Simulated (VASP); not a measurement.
# NiPtF6 (P1) in VASP: single point with PBE+U

Aim: the single point of NiPtF6 with PBE+U.

Everything below comes from runs of VASP 6.6.1. Logs are shortened: lines on timing, memory, paths and dates and some standing lists are left out, and cuts for length are marked.

## (1) The cell of the first run

The typed cell holds 8 atoms: a = 4.845 Å, b = 4.868 Å, c = 5.364 Å, α = 60.74°, β = 117.25°, γ = 123.92°.

## (2) Single point, PBE+U

File INCAR:

```
PREC = Accurate
ENCUT = 520
EDIFF = 1E-7
ISMEAR = -1
SIGMA = 0.1
LREAL = F
LASPH = T
NELM = 150
ALGO = Normal
ISIF = 2
LWAVE = F
LCHARG = F
LMAXMIX = 4
LDAU = T
LDAUTYPE = 2
LDAUL = 2 -1 -1
LDAUU = 1.74 0 0
LDAUJ = 0 0 0
LDAUPRINT = 1
GGA = PE
NBANDS = 41
```

File KPOINTS:

```
Automatic mesh
0
Gamma
  5 5 4
  0.5 0 0.5
```

File POSCAR:

```
NiPtF6
1.0
    4.8422740000     -0.1729600000      0.0362400000
   -2.5709250000      4.1329380000      0.0539050000
   -2.4375460000      1.5122250000      4.5325660000
Ni F Pt
1 6 1
Direct
    0.5019430000      0.4918940000      0.4898210000
    0.2214890000      0.1202250000      0.7222260000
    0.8704590000      0.3574590000      0.7476520000
    0.5964920000      0.7514020000      0.7432520000
    0.8090310000      0.9035220000      0.2395390000
    0.0992020000      0.6178180000      0.2534820000
    0.3978770000      0.2337420000      0.2848170000
    0.9949630000      0.9899150000      0.0132450000
```

Potentials or basis: VASP PAW PBE potentials, release 64 (Ni, F, Pt).

The run is started by

```
cat potpaw_PBE.64/Ni/POTCAR potpaw_PBE.64/F/POTCAR potpaw_PBE.64/Pt/POTCAR > POTCAR
mpirun -np 1 vasp_std > vasp.out
```

OUTCAR:

```text
PREC = Accurate
   ENCUT = 520
   EDIFF = 1E-7
   ISMEAR = -1
   LREAL = F
   LASPH = T
   NELM = 150
   ISIF = 2
   GGA = PE

 ion  position               nearest neighbor table
   1  0.502  0.492  0.490-   7 1.78   2 1.81   3 1.92   5 1.98   6 2.03   4 2.03
   2  0.221  0.120  0.722-   1 1.81   8 1.97
   3  0.870  0.357  0.748-   8 1.88   1 1.92
   4  0.596  0.751  0.743-   8 1.94   1 2.03
   5  0.809  0.904  0.240-   8 1.59   1 1.98
   6  0.099  0.618  0.253-   8 1.83   1 2.03
   7  0.398  0.234  0.285-   1 1.78   8 1.96
   8  0.995  0.990  0.013-   5 1.59   6 1.83   3 1.88   4 1.94   7 1.96   2 1.97

  LATTYP: Found a triclinic cell.
 ALAT       =     8.5730151669
 B/A-ratio  =     0.5677840592
 C/A-ratio  =     0.6221714895
 COS(alpha) =     0.0154446502
 COS(beta)  =     0.2619711422
 COS(gamma) =     0.8831912547

  Lattice vectors:

 A1 = (  -7.4131990000,   4.3058980000,   0.0176650000)
 A2 = (  -2.5709250000,   4.1329380000,   0.0539050000)
 A3 = (  -2.4047280000,  -1.3392650000,  -4.5688060000)

Analysis of symmetry for initial positions (statically):
=====================================================================
 Subroutine PRICEL returns:
 Original cell was already a primitive cell.

 Routine SETGRP: Setting up the symmetry group for a
 triclinic supercell.

 Subroutine GETGRP returns: Found  1 space group operations
 (whereof  1 operations were pure point group operations)
 out of a pool of  2 trial point group operations.

The static configuration has the point symmetry C_1 .

Analysis of symmetry for dynamics (positions and initial velocities):
=====================================================================
 Subroutine PRICEL returns:
 Original cell was already a primitive cell.

 Routine SETGRP: Setting up the symmetry group for a
 triclinic supercell.

[... 171 lines left out ...]
  0.8208  0.1722 -0.0054  0.0780 -0.0268
  0.1722  0.7357  0.0091 -0.0239  0.0812
 -0.0054  0.0091  0.9736 -0.0109 -0.0062
  0.0780 -0.0239 -0.0109  0.7695 -0.0908
 -0.0268  0.0812 -0.0062 -0.0908  0.8934

 occupancies and eigenvectors

  o =  0.5693  v = -0.6019  0.7408 -0.0206  0.2464 -0.1666  0.0000  0.0000  0.0000  0.0000  0.0000      0.0000  0.0000  0.0000  0.0000  0.0000  0.0000  0.0000  0.0000  0.0000  0.0000
  o =  0.5693  v =  0.0000  0.0000  0.0000  0.0000  0.0000 -0.6019  0.7408 -0.0206  0.2464 -0.1666      0.0000  0.0000  0.0000  0.0000  0.0000  0.0000  0.0000  0.0000  0.0000  0.0000
  o =  0.7113  v =  0.0927  0.2347 -0.0525 -0.8244 -0.5040  0.0000  0.0000  0.0000  0.0000  0.0000      0.0000  0.0000  0.0000  0.0000  0.0000  0.0000  0.0000  0.0000  0.0000  0.0000
  o =  0.7113  v =  0.0000  0.0000  0.0000  0.0000  0.0000  0.0927  0.2347 -0.0525 -0.8244 -0.5040      0.0000  0.0000  0.0000  0.0000  0.0000  0.0000  0.0000  0.0000  0.0000  0.0000
  o =  0.9655  v =  0.6766  0.3289  0.3058  0.4063 -0.4188  0.0000  0.0000  0.0000  0.0000  0.0000      0.0000  0.0000  0.0000  0.0000  0.0000  0.0000  0.0000  0.0000  0.0000  0.0000
  o =  0.9655  v =  0.0000  0.0000  0.0000  0.0000  0.0000  0.6766  0.3289  0.3058  0.4063 -0.4188      0.0000  0.0000  0.0000  0.0000  0.0000  0.0000  0.0000  0.0000  0.0000  0.0000
  o =  0.9711  v =  0.0000  0.0000  0.0000  0.0000  0.0000 -0.3971 -0.5308  0.2727  0.1960 -0.6692      0.0000  0.0000  0.0000  0.0000  0.0000  0.0000  0.0000  0.0000  0.0000  0.0000
  o =  0.9711  v = -0.3971 -0.5308  0.2727  0.1960 -0.6692  0.0000  0.0000  0.0000  0.0000  0.0000      0.0000  0.0000  0.0000  0.0000  0.0000  0.0000  0.0000  0.0000  0.0000  0.0000
  o =  0.9758  v = -0.1166  0.0788  0.9105 -0.2372  0.3083  0.0000  0.0000  0.0000  0.0000  0.0000      0.0000  0.0000  0.0000  0.0000  0.0000  0.0000  0.0000  0.0000  0.0000  0.0000
  o =  0.9758  v =  0.0000  0.0000  0.0000  0.0000  0.0000 -0.1166  0.0788  0.9105 -0.2372  0.3083      0.0000  0.0000  0.0000  0.0000  0.0000  0.0000  0.0000  0.0000  0.0000  0.0000

 number of electron      62.0000008 magnetization

 Free energy of the ion-electron system (eV)
  ---------------------------------------------------
  ext. energy  EPLUGINS =         0.00000000
  ---------------------------------------------------
  free energy    TOTEN  =       -28.57885795 eV

  energy without entropy =      -28.34772204  energy(sigma->0) =      -28.46329000

 E-fermi :   3.3725     XC(G=0): -10.4464

 val. band max:        3.3683643395   @ k =   0.5000   0.4000   0.1250
 cond. band min:       3.3736708851   @ k =   0.1000   0.4000   0.3750
 fundamental gap:      0.0053065457
 Fermi energy:         3.3725169762

 k-point     1 :       0.1000    0.0000    0.1250
  band No.  band energies     occupation
      1     -23.2858      2.00000
      2     -21.3353      2.00000
      3     -20.9009      2.00000
      4     -20.5949      2.00000
      5     -20.3262      2.00000
      6     -20.1840      2.00000
[... 1045 lines left out ...]
     40      15.7574      0.00000
     41      16.3824      0.00000

 [... further k-points ...]

------------------------ aborting loop because EDIFF is reached ----------------------------------------

  FORCE on cell =-STRESS in cart. coord.  units (eV):
  Direction    XX          YY          ZZ          XY          YZ          ZX
  --------------------------------------------------------------------------------------
  -------------------------------------------------------------------------------------
  Total       29.2902107     14.2724622     24.5900633     -2.6060263     -3.0878817    -12.4085629
  in kB      529.9848819    258.2497353    444.9391608    -47.1541352    -55.8729544   -224.5238444
  external PRESSURE =     411.0579260 kB  Pullay stress =       0.0000000 kB

 VOLUME and BASIS-vectors are now :
 -----------------------------------------------------------------------------
  energy-cutoff  :      520.00
  volume of cell :       88.55
      direct lattice vectors                 reciprocal lattice vectors
     4.842274000 -0.172960000  0.036240000     0.210639327  0.130118515  0.069866512
    -2.570925000  4.132938000  0.053905000     0.009472527  0.248867596 -0.077936886
    -2.437546000  1.512225000  4.532566000    -0.001796816 -0.004000097  0.220993853

 POSITION                                       TOTAL-FORCE (eV/Angst)
 -----------------------------------------------------------------------------------
     -0.02804      2.68687      2.26485        -0.855018      2.250305      0.659764
     -0.99704      1.55074      3.28804         0.275161     -1.277725      0.467855
      1.47356      2.45742      3.43960        -0.724096      2.240871     -0.781134
     -0.85513      4.12629      3.43096        -0.220831     -1.045736     -0.473591
      1.01078      3.95651      1.16375       -15.944159      0.030109     12.468701
     -1.72587      2.91957      1.18582         2.021275     -2.786918      2.213897
      0.63144      1.32793      1.31797         1.247522     -0.589505     -0.875095
      2.24060      3.93920      0.14945        14.200146      1.178599    -13.680395
 -----------------------------------------------------------------------------------
    total drift:                                0.000143      0.000473     -0.000477

  FREE ENERGIE OF THE ION-ELECTRON SYSTEM (eV)
  ---------------------------------------------------
  free  energy   TOTEN  =       -28.5788579521 eV

  energy  without entropy=      -28.3477220445  energy(sigma->0) =      -28.46329000
```

OSZICAR:

```text
N       E                     dE             d eps       ncg     rms          rms(c)
DAV:   1     0.674663767796E+03    0.67466E+03   -0.33051E+04  4100   0.165E+03
DAV:   2     0.287083379452E+02   -0.64596E+03   -0.59912E+03  4488   0.443E+02
[... 11 lines left out ...]
DAV:  14    -0.285788699966E+02   -0.15358E-03   -0.21401E-03  5156   0.436E-01    0.143E-01
DAV:  15    -0.285788556347E+02    0.14362E-04   -0.11243E-04  6287   0.120E-01    0.610E-02
DAV:  16    -0.285788570465E+02   -0.14118E-05   -0.34845E-05  6254   0.556E-02    0.153E-02
DAV:  17    -0.285788584519E+02   -0.14053E-05   -0.61951E-06  6415   0.207E-02    0.155E-02
DAV:  18    -0.285788578986E+02    0.55323E-06   -0.41341E-06  5602   0.221E-02    0.410E-03
DAV:  19    -0.285788579521E+02   -0.53488E-07   -0.24443E-07  2789   0.489E-03
   1 F= -.28578858E+02 E0= -.28463290E+02  d E =-.231136E+00
```

stdout:

```text
POSCAR found type information on POSCAR NiF Pt
 POSCAR found :  3 types and       8 ions
 scaLAPACK will be used
 LDA part: xc-table for (Slater+PW92), standard interpolation
 POSCAR, INCAR and KPOINTS ok, starting setup
 FFT: planning ... GRIDC
 FFT: planning ... GRID_SOFT
 FFT: planning ... GRID
 WAVECAR not read
 entering main loop
```

Wall time 2.6 min (1 thread of Intel Xeon Platinum 8488C (Sapphire Rapids), shared host); peak memory 0.3 GiB.

What came out:

```
Free energy            : -28.5789 eV
Pressure               : 41.1 GPa
Largest force          : 20.241 eV/Å
Band gap on the k mesh : zero (bands 31 and 32 overlap by 0.08 eV)
```

Forces in eV/Å, atoms in the order of the input:
```
Ni   -0.855   2.250   0.660
F     0.275  -1.278   0.468
F    -0.724   2.241  -0.781
F    -0.221  -1.046  -0.474
F   -15.944   0.030  12.469
F     2.021  -2.787   2.214
F     1.248  -0.590  -0.875
Pt   14.200   1.179 -13.680
```

Eigenvalues of the final occupation matrices:
| site | spin | trace | eigenvalues |
| --- | --- | --- | --- |
| site 1 d | 1 | 4.19 | 0.57 0.71 0.97 0.97 0.98 |
| site 1 d | 2 | 4.19 | 0.57 0.71 0.97 0.97 0.98 |

Caveat: the stress differs along the axes, from 26 to 53 GPa; spin-orbit coupling is left out, which moves the levels of the heavy elements; the run has no spin polarisation; U without spin polarisation on a metal has little footing; forces of over 1 eV/Å act on the atoms, so gaps and moduli don't describe the material at rest. Spin polarisation is off, so any magnetic state and its effect on volume and gap are missing.
